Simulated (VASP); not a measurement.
VASP runs on V3Os (space group Pm-3m) share one base input (PBE GGA, plane waves, VASP's PBE PAW potentials (set 64)) and change the settings named in each case.

### POSCAR
```
V3Os
1
    3.6335780000     0.0000000000     0.0000000000
    0.0000000000     3.6335780000     0.0000000000
    0.0000000000     0.0000000000     3.6335780000
V Os
3 1
Direct
  0.0000000000   0.5000000000   0.5000000000
  0.5000000000   0.5000000000   0.0000000000
  0.5000000000   0.0000000000   0.5000000000
  0.0000000000   0.0000000000   0.0000000000
```

### KPOINTS
```
K-points
0
G
  5 5 5
```

### INCAR
```
# general
SYSTEM  = V3Os
PREC    = Accurate
ENCUT   = 300
LREAL   = .FALSE.
LASPH   = .TRUE.

# electronic loop
EDIFF   = 1E-6
NELM    = 100
ALGO    = Normal
LMAXMIX = 6

# smearing
ISMEAR  = 0
SIGMA   = 0.1

# functional
GGA     = PE

# spin
ISPIN   = 2
MAGMOM  = 3*2.0 0.0

# ions
ISIF    = 2

# output
LWAVE   = .FALSE.
LCHARG  = .FALSE.
LORBIT  = 11
```

POTCAR, in this order: V_sv Os (PBE.64 set). Program: vasp_std.

```csv
change,E(σ→0) (eV/atom),pressure (GPa),−TS (eV)
base run,-9.2920,44.13,-0.0291
GGA = PS,-10.1012,[?],[?]
"GGA_COMPAT = .FALSE., ISPIN removed, LNONCOLLINEAR = .TRUE., LSORBIT = .TRUE., MAGMOM = 0.0 0.0 2.0 0.0 0.0 2.0 0.0 0.0 2.0 0.0 0.0 0.0, program vasp_ncl",-9.3891,[?],[?]
KPOINTS 3×3×3 Γ-centred mesh,-9.2056,48.59,-0.0361
```

**Question.** Complete the blanks.

**Answer.** 
- GGA = PS, pressure (GPa): 34.08
- GGA = PS, −TS (eV): -0.0283
- GGA_COMPAT = .FALSE., ISPIN removed, LNONCOLLINEAR = .TRUE., LSORBIT = .TRUE., MAGMOM = 0.0 0.0 2.0 0.0 0.0 2.0 0.0 0.0 2.0 0.0 0.0 0.0, program vasp_ncl, pressure (GPa): 44.32
- GGA_COMPAT = .FALSE., ISPIN removed, LNONCOLLINEAR = .TRUE., LSORBIT = .TRUE., MAGMOM = 0.0 0.0 2.0 0.0 0.0 2.0 0.0 0.0 2.0 0.0 0.0 0.0, program vasp_ncl, −TS (eV): -0.0262

Energies of different potentials or functionals have different zeros.  Unless said otherwise, spin-orbit coupling is left out, though it shifts the bands of the heavy elements here. At 300 eV the pressure can carry a Pulay error. The 5×5×5 mesh is not shown to be converged either: pressure and −TS move strongly from 3×3×3 to 5×5×5, so the small shifts with spin-orbit coupling, and that of −TS with the functional, hold for this mesh only. The base run started with moments on V but ended without a net moment.

Left out are runs that ran out of time, are held back, or changed the cell or the kind of run, fixed moments of cells without a moment, rows past the twelfth, gaps on odd meshes, pressures of charged cells and columns that move by less than the noise.

The structure was generated: V3Os was put into an ordered model structure, which need not be its known phase. The cell was not relaxed at this level.
